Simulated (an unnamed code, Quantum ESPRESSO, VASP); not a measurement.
# One structure in several programs: PbO (P1, 4 atoms in the cell)

Self-consistent single point, at a second geometry (atoms moved at random). First geometry:

```yaml
crystal:
  lattice:
    - [3.98000, 0.00000, 0.00000]
    - [0.00000, 3.98000, 0.00000]
    - [0.00000, 0.00000, 5.02000]
  atoms:
    - { symbol: Pb, position: [0.50000, 0.00000, 0.76500] }
    - { symbol: Pb, position: [0.00000, 0.50000, 0.23500] }
    - { symbol: O, position: [0.50000, 0.50000, 0.00000] }
    - { symbol: O, position: [0.00000, 0.00000, 0.00000] }
```

Second geometry:
```xyz
4
Lattice="3.9800 0.0000 0.0000 0.0000 3.9800 0.0000 0.0000 0.0000 5.0200" Properties=species:S:1:pos:R:3 pbc="T T T"
Pb     1.9424    -0.0472     3.8870
Pb     0.0212     2.0398     1.1799
O      1.9684     1.9258    -0.0175
O      0.0480     0.0616    -0.0293
```

Shared settings, as the unnamed code writes them: kpoints.mp_grid.grid = 6 6 5; scf.occupations.method = fermi_dirac; scf.occupations.width = 0.05 eV. Potentials and cutoffs stand in the table.

```tsv
code	model	ΔF from the first geometry (meV/atom)	pressure (GPa)	largest force (eV/Å)	gap on the mesh (eV)	cutoff
unnamed code	PBE, default PAW files	30.6	6.06	1.463	1.369	default
VASP	PBE, VASP's PBE PAW potentials (set 64)	31.5	3.95	1.507	1.379	400 eV
Quantum ESPRESSO	PBE, GBRV 1.5 ultrasoft (PBE) pseudopotentials	30.1	6.09	1.423	1.387	40 Ry
```

Size of the force on each atom (eV/Å): Sizes of forces hide their directions.

```tsv
code	Pb1	Pb2	O3	O4
unnamed code	1.463	0.505	0.744	1.009
VASP	1.507	0.539	0.758	1.027
Quantum ESPRESSO	1.423	0.472	0.743	1.003
```

Gaps are read on the mesh.

On the unnamed code's run: spin-orbit coupling is off.

The spread over the programs that give each value: ΔF from the first geometry within 1.4 meV/atom; pressure within 2.14 GPa; largest force within 0.084 eV/Å; gap on the mesh within 0.018 eV.

The unnamed code's pressure is given at a fixed set of plane waves, as the other plane-wave codes print theirs; with its correction for the finite basis it is 6.37 GPa (the shift of 0.31 GPa shows how far the cutoff is from converged). In the pressure, VASP (by 2.11) lies more than 1 GPa from the median of the plane-wave programs.

VASP's run is marked for a possible Pulay error in its stress at this cutoff; no cutoff test was made.

The starting cell has typed, rounded lattice constants, without a prior relaxation at this level. For this run, on top of that: atoms moved at random.

Left out of this page: GPAW, FLEUR and SIESTA (not drawn, or without a comparable value); CP2K (unsound by tests on forces, stress, charge or solver warnings).

Keys are those of the unnamed code.
